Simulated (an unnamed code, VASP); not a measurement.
# MoS2 (2H-MoS2 monolayer) in two plane-wave programs, part 2 of 2

Wanted: the spread between two codes on one cell, functional and k mesh.

VASP 6.6.1 and the unnamed code.

So far: The starting structure; the unnamed code: band structure, PBE with D3(BJ), spin-orbit coupling; VASP: band structure, PBE with D3(BJ), spin-orbit coupling.

## (3) VASP: band structure, PBE with D3(BJ), spin-orbit coupling (continued)

Level of this step: PBE with D3(BJ), spin-orbit coupling, no spin polarisation; plane waves and PAW (Mo, S) (VASP).

Numbers of over 12 decimals in the logs are rounded to 6 here.

Parts of OUTCAR (step 3):

```text
ion  position               nearest neighbor table
   1  0.333  0.667  0.500-   2 2.40   3 2.40   2 2.40   3 2.40   2 2.40   3 2.40
   2  0.667  0.333  0.429-   1 2.40   1 2.40   1 2.40
   3  0.667  0.333  0.571-   1 2.40   1 2.40   1 2.40

  LATTYP: Found a hexagonal cell.
 ALAT       =     3.1510679983
 C/A-ratio  =     6.9817598388

 Subroutine GETGRP returns: Found 12 space group operations
 (whereof 12 operations were pure point group operations)

The static configuration has the point symmetry D_3h.

 Found     31 irreducible k-points:

   k-points           NKPTS =     31   k-points in BZ     NKDIM =     31   number of bands    NBANDS=     30

   dimension x,y,z NGX =    14 NGY =   14 NGZ =  108
   dimension x,y,z NGXF=    28 NGYF=   28 NGZF=  216

   ENCUT  =  350.0 eV  25.72 Ry    5.07 a.u.   4.81  4.81 33.56*2*pi/ulx,y,z

   NELECT =      18.0000    total number of electrons

 k-points in reciprocal lattice and weights: Automatic mesh
   0.00000000  0.00000000  0.00000000       0.007
   0.08333333  0.00000000  0.00000000       0.021
  -0.08333333  0.00000000  0.00000000       0.021
   0.16666667  0.00000000  0.00000000       0.021
  -0.16666667 -0.00000000  0.00000000       0.021
   0.25000000  0.00000000  0.00000000       0.021
  -0.25000000 -0.00000000  0.00000000       0.021
   0.33333333  0.00000000  0.00000000       0.021
  -0.33333333  0.00000000  0.00000000       0.021
[...]
-0.33333333 -0.25000000  0.00000000       0.042
   0.33333333  0.33333333  0.00000000       0.014

 dipolmoment           0.000000      0.000000     -0.000000 electrons x Angstroem

 average (electrostatic) potential at core
       1 -46.1525       2 -94.0676       3 -94.0676

 E-fermi :  -2.5273

 k-point     1 :       0.0000    0.0000    0.0000
  band No.  band energies     occupation
    ...
     14      -4.2428      1.00000
     15      -4.1568      1.00000
     16      -4.1568      1.00000
     17      -2.8891      1.00000
     18      -2.8891      1.00000
     19       0.0527      0.00000
     20       0.0527      0.00000
     21       0.1317      0.00000
     22       0.1317      0.00000
     23       0.3098      0.00000
    ...

 k-point     2 :       0.0833    0.0000    0.0000
  band No.  band energies     occupation
    ...
     14      -4.3701      1.00000
     15      -3.9234      1.00000
     16      -3.9234      1.00000
     17      -2.9316      1.00000
     18      -2.9316      1.00000
     19      -0.0631      0.00000
     20      -0.0631      0.00000
     21       0.0138      0.00000
     22       0.0138      0.00000
     23       0.1853      0.00000
    ...

 k-point     3 :      -0.0833    0.0000    0.0000
  band No.  band energies     occupation
    ...
     14      -4.3701      1.00000
     15      -3.9234      1.00000
     16      -3.9234      1.00000
     17      -2.9316      1.00000
     18      -2.9316      1.00000
     19      -0.0631      0.00000
     20      -0.0631      0.00000
     21       0.0138      0.00000
     22       0.0138      0.00000
     23       0.1853      0.00000
    ...

 Edisp (eV)   -0.95944

  Total      -0.02589    -0.02589    -0.09021    -0.00000     0.00000    -0.00000
  in kB      -0.21927    -0.21927    -0.76401    -0.00000     0.00000    -0.00000
  external pressure =       -0.40 kB  Pullay stress =        0.00 kB

  energy-cutoff  :      350.00
  volume of cell :      189.18
      direct lattice vectors                 reciprocal lattice vectors
     3.151067998  0.000000000  0.000000000     0.317352720  0.183223678  0.000000000
    -1.575533999  2.728904936  0.000000000     0.000000000  0.366447357  0.000000000
     0.000000000  0.000000000 22.000000000     0.000000000  0.000000000  0.045454545

 POSITION                                       TOTAL-FORCE (eV/Angst)
 -----------------------------------------------------------------------------------
     -0.00000      1.81927     11.00000        -0.000000      0.000000      0.000000
      1.57553      0.90963      9.43020        -0.000000      0.000000      0.005684
      1.57553      0.90963     12.56980         0.000000      0.000000     -0.005684
 -----------------------------------------------------------------------------------
    total drift:                                0.000002     -0.000002      0.000000

  FREE ENERGIE OF THE ION-ELECTRON SYSTEM (eV)
  ---------------------------------------------------
  free  energy   TOTEN  =       -22.7629319939 eV

  energy  without entropy=      -22.7629319939  energy(sigma->0) =      -22.76293199

 vacuum level on the upper side and lower side of the slab         3.013         3.013

 Spin-Orbit-Coupling matrix elements
 Ion:    1  E_soc:     -0.0271678
 Ion:    2  E_soc:     -0.0022388
 Ion:    3  E_soc:     -0.0022388

[... 3 further parts left out ...]
```

This run has no spin polarisation, although Mo can carry a moment. The data set Mo keeps the semicore shell frozen, which is cheaper and a little less accurate.

## (4) Comparison

Known differences besides the PAW data sets themselves: spin-orbit coupling enters by fully relativistic files in the unnamed code and inside the spheres in VASP; the data sets hold 26 valence electrons in the unnamed code (fully relativistic PAW (standard-fr) files) and 18 in VASP; the cutoff is 420 eV in the unnamed code and 350 eV in VASP (PREC = Normal). Total energies have different zeros and are not compared.

The two programs side by side:

```
                     quantity  unnamed  VASP  difference
gap over the path points (eV)   1.712  1.706      +0.006
```

Levels at points of the path, from each program's valence-band top (eV; 8 filled, then empty):

```csv
k (reciprocal lattice),unnamed code,VASP
0.000 0.000 0.000,-1.94 -1.94 -1.56 -1.56 -1.47 -1.47 -0.17 -0.17 2.73 2.73 2.81 2.81 3.00 3.00,-1.93 -1.93 -1.55 -1.55 -1.46 -1.46 -0.20 -0.20 2.75 2.75 2.83 2.83 3.00 3.00
0.038 0.000 0.000,-2.08 -2.08 -1.56 -1.56 -1.40 -1.40 -0.18 -0.18 2.71 2.71 2.82 2.82 2.94 2.94,-2.07 -2.07 -1.55 -1.55 -1.40 -1.40 -0.20 -0.20 2.73 2.73 2.84 2.84 2.94 2.94
0.077 0.000 0.000,-2.34 -2.34 -1.66 -1.66 -1.26 -1.26 -0.20 -0.20 2.63 2.63 2.74 2.74 2.89 2.89,-2.32 -2.32 -1.65 -1.65 -1.25 -1.25 -0.23 -0.23 2.65 2.65 2.74 2.74 2.89 2.89
0.154 0.000 0.000,-2.28 -2.28 -2.01 -2.01 -1.16 -1.16 -0.37 -0.37 2.28 2.28 2.55 2.55 2.66 2.66,-2.28 -2.28 -2.00 -2.00 -1.15 -1.15 -0.40 -0.40 2.28 2.28 2.56 2.56 2.66 2.66
0.192 0.000 0.000,-2.22 -2.22 -2.09 -2.09 -1.23 -1.23 -0.54 -0.54 2.13 2.13 2.51 2.51 2.64 2.64,-2.22 -2.22 -2.09 -2.09 -1.23 -1.23 -0.56 -0.56 2.13 2.13 2.51 2.51 2.64 2.64
0.269 0.000 0.000,-2.62 -2.62 -1.69 -1.69 -1.51 -1.51 -0.93 -0.93 2.10 2.10 2.30 2.30 3.01 3.01,-2.62 -2.62 -1.68 -1.68 -1.52 -1.52 -0.95 -0.95 2.08 2.08 2.29 2.29 3.00 3.00
0.308 0.000 0.000,-2.80 -2.80 -1.68 -1.68 -1.48 -1.48 -1.05 -1.05 2.17 2.17 2.25 2.25 3.23 3.23,-2.79 -2.79 -1.68 -1.68 -1.47 -1.47 -1.07 -1.07 2.15 2.15 2.24 2.24 3.24 3.24
0.346 0.000 0.000,-2.95 -2.95 -1.80 -1.80 -1.31 -1.31 -1.07 -1.07 2.19 2.19 2.33 2.33 3.45 3.45,-2.95 -2.95 -1.81 -1.81 -1.29 -1.29 -1.08 -1.08 2.17 2.17 2.31 2.31 3.46 3.46
0.423 0.000 0.000,-3.15 -3.15 -1.97 -1.97 -1.06 -1.06 -0.86 -0.86 2.24 2.24 2.62 2.62 3.74 3.74,-3.15 -3.15 -1.98 -1.98 -1.04 -1.04 -0.88 -0.88 2.20 2.20 2.59 2.59 3.79 3.79
0.462 0.000 0.000,-3.21 -3.21 -2.01 -2.01 -1.00 -1.00 -0.76 -0.76 2.27 2.27 2.74 2.74 3.81 3.81,-3.21 -3.21 -2.02 -2.02 -0.98 -0.98 -0.78 -0.78 2.22 2.22 2.70 2.70 3.87 3.87
```

At this near-relaxed geometry the largest component of a force difference is 19 meV/Å. Among the levels compared (up to four filled and three empty ones at each point), filled levels agree within 40 meV and empty ones within 58 meV.

## (5) Summary of results

```
difference in gap over the path points (band structure, PBE with D3(BJ), spin-orbit coupling) : 0.0057 eV
r.m.s. force difference (band structure, PBE with D3(BJ), spin-orbit coupling)                : 9.0 meV/Å
```

The r.m.s. force difference is 9.0 meV/Å (band structure, PBE with D3(BJ), spin-orbit coupling), within the 12 meV/Å picked in this series as the mark of a large difference. 2 further runs on this material are not shown. Differences of this kind measure data sets and numerical settings, not the functional's error against experiment.

Run times and hardware (SCF and bands, PBE+D3(BJ), spin-orbit, MoS2, 3 atoms, k-mesh 12×12×1), on shared hosts:

| program | cutoff | hardware | wall time |
| --- | --- | --- | --- |
| VASP | 350 eV | 4 MPI ranks of Intel Xeon 6975P-C (Granite Rapids) | not given |
| unnamed code | 420 eV | 4 threads of Arm Neoverse V1 | 25 s |

[Lines on the potential files, build, host, timing and source positions are cut from VASP's logs without a mark.]

[Logs are printed without paths, hosts, clocks, repeated set-up lines and the standing remarks that a program may print on its own settings, such as how far it seeks lower states.]

[Hosts, paths, dates, database ids (printed as entryN), source tags and the programs' standing remarks are cut or masked in the printed files.]
